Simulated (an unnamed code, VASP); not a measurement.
# One calculation of MoHSeS, two programs

```
Mo S Se H
1.0
     3.17423    0.00000    0.00000
    -1.58711    2.74896    0.00000
     0.00000    0.00000   18.85934
Mo S Se H
1 1 1 1
Direct
  0.00000 0.00000 0.30747
  0.33333 0.66667 0.39022
  0.66667 0.33333 0.21210
  0.33333 0.66667 0.46402
```

Alike in both runs: functional PBE; dispersion D3(BJ); k mesh 9 × 9 × 1; occupations gaussian, width 0.1 eV; collinear spin.

The unnamed code relaxed the structure, and its values are those at the end. VASP's run is a single point on that final structure, the one shown.

```csv
,VASP,unnamed code
version,VASP 6.6.1,unnamed code
potentials or method,"VASP PAW PBE potentials, release 64 (Mo_sv, S, Se, H)","scalar-relativistic, plane waves, PAW"
plane-wave cutoff (eV),520,420
valence electrons in the cell,27,37
```

The unnamed code gave:

* gap on the k mesh at the Fermi level (eV): none
* rms of the force components (eV/Å): 0.091
* net moment per atom (μB): 0.00
* work function, face that differs most (eV): 2.72

Problem. Estimate VASP's values.

Solution. gap on the k mesh at the Fermi level (eV): none; rms of the force components (eV/Å): 0.067; net moment per atom (μB): 0.00; work function, face that differs most (eV): 2.55.

A gap of «none» marks a metal or a gap that the smearing closes. The functional is the same, so the differences come from potentials, cutoffs and numerics. The two sets of potentials don't hold the same shells in valence. The unnamed code warned: «seeded_moment_not_kept».

How long it took:

|  | unnamed code | VASP |
| --- | --- | --- |
| wall time | 44 s | not given |
| run on | 1 thread | 1 core |
| processor | Arm Neoverse V2 | Intel Xeon 6975P-C (Granite Rapids) |
| launch command | `dft run input.yaml --threads 1 --pin off --max-ram 3072MiB --backend cpu --events-out ev --progress --plain --runs-dir out` | `mpirun -np 1 vasp_std > vasp.out` |

Each run was timed once on a shared host, so it is rough. The unnamed code's time covers its whole relaxation, of 4 steps. The unnamed code was a development build.
